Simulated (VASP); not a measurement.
OSZICAR of a VASP run on ZnTe (zinc blende):

File OSZICAR:
```
       N       E                     dE             d eps       ncg     rms          rms(c)
DAV:   1     0.752882433250E+02    0.75288E+02   -0.81038E+03   754   0.136E+03
DAV:   2    -0.198902107355E+01   -0.77277E+02   -0.74675E+02   799   0.253E+02
DAV:   3    -0.606805878723E+01   -0.40790E+01   -0.40636E+01   974   0.589E+01
DAV:   4    -0.612438742506E+01   -0.56329E-01   -0.56319E-01   924   0.697E+00
DAV:   5    -0.612497406731E+01   -0.58664E-03   -0.58663E-03   934   0.572E-01    0.497E+00
DAV:   6    -0.593060191801E+01    0.19437E+00   -0.77308E-01   914   0.277E+01    0.390E+00
DAV:   7    -0.591814722330E+01    0.12455E-01   -0.13260E-01   839   0.451E+00    0.164E+00
DAV:   8    -0.591569361455E+01    0.24536E-02   -0.48745E-03   962   0.735E-01    0.380E-01
DAV:   9    -0.591557498507E+01    0.11863E-03   -0.81506E-04   888   0.460E-01    0.127E-01
DAV:  10    -0.591558019720E+01   -0.52121E-05   -0.12114E-04   882   0.120E-01    0.899E-02
DAV:  11    -0.591560149137E+01   -0.21294E-04   -0.37685E-05   802   0.392E-02    0.171E-02
DAV:  12    -0.591560335036E+01   -0.18590E-05   -0.57383E-06   951   0.357E-02    0.182E-02
DAV:  13    -0.591560325142E+01    0.98939E-07   -0.10025E-06   874   0.118E-02    0.816E-03
DAV:  14    -0.591560329516E+01   -0.43739E-07   -0.34261E-07   899   0.407E-03
   1 F= -.41751981E+01 E0= -.41751981E+01  d E =-.417520E+01
       N       E                     dE             d eps       ncg     rms          rms(c)
DAV:   1    -0.921603678916E+01   -0.33004E+01   -0.37861E+01   919   0.114E+02    0.144E+01
DAV:   2    -0.642326734689E+01    0.27928E+01   -0.23508E+01   809   0.158E+02    0.534E+00
DAV:   3    -0.586005469560E+01    0.56321E+00   -0.23198E+00   889   0.362E+01    0.236E+00
DAV:   4    -0.577177990691E+01    0.88275E-01   -0.39332E-01   874   0.585E+00    0.133E+00
DAV:   5    -0.575951859644E+01    0.12261E-01   -0.24331E-02   887   0.442E+00    0.952E-01
DAV:   6    -0.575473617310E+01    0.47824E-02   -0.58419E-03  1149   0.162E+00    0.267E-01
DAV:   7    -0.575450320063E+01    0.23297E-03   -0.20842E-03  1007   0.106E+00    0.866E-02
DAV:   8    -0.575454534965E+01   -0.42149E-04   -0.50771E-04   774   0.194E-01    0.632E-02
DAV:   9    -0.575454371021E+01    0.16394E-05   -0.92561E-06  1102   0.316E-02    0.277E-02
DAV:  10    -0.575454278260E+01    0.92761E-06   -0.67146E-06   934   0.645E-02    0.394E-03
DAV:  11    -0.575454279921E+01   -0.16616E-07   -0.64907E-07   789   0.746E-03
   2 F= -.42181533E+01 E0= -.42181533E+01  d E =-.429552E-01
       N       E                     dE             d eps       ncg     rms          rms(c)
DAV:   1    -0.624587511884E+01   -0.49133E+00   -0.52708E+00   914   0.514E+01    0.448E+00
DAV:   2    -0.590954692290E+01    0.33633E+00   -0.11756E+00   889   0.279E+01    0.164E+00
DAV:   3    -0.586583956251E+01    0.43707E-01   -0.36417E-02   799   0.165E+00    0.828E-01
DAV:   4    -0.585316979164E+01    0.12670E-01   -0.10547E-02   839   0.736E-01    0.261E-01
DAV:   5    -0.585263171359E+01    0.53808E-03   -0.10138E-03  1043   0.530E-01    0.153E-01
DAV:   6    -0.585254212451E+01    0.89589E-04   -0.41239E-04   844   0.320E-01    0.424E-02
DAV:   7    -0.585253246246E+01    0.96621E-05   -0.53938E-05   904   0.210E-01    0.132E-02
DAV:   8    -0.585253459510E+01   -0.21326E-05   -0.91040E-06   799   0.334E-02    0.715E-03
DAV:   9    -0.585253478171E+01   -0.18661E-06   -0.16064E-07   718   0.602E-03    0.633E-03
DAV:  10    -0.585253469849E+01    0.83225E-07   -0.19841E-07   502   0.791E-03
   3 F= -.42435681E+01 E0= -.42435681E+01  d E =-.683699E-01
```

**Question.** Which electronic solver shows in the log?

**Answer.** It is blocked Davidson (ALGO = Normal, or the opening steps of other solvers). The INCAR had ALGO = Normal.

**Question.** Can the final energy be trusted as converged?

**Answer.** Self-consistency was reached. It stopped with EDIFF = 1E-7, NELM = 100, NSW = 40 and EDIFFG = -0.01 after 3 ionic steps (PBEsol GGA, plane waves, VASP's PBE PAW potentials (set 64)). Energy and stress use the plane-wave basis of the starting cell.

The compound is ZnTe in the zinc blende structure. This run relaxes it under an external pressure of 5 GPa. Symmetry was kept, so distortions that lower it aren't found.
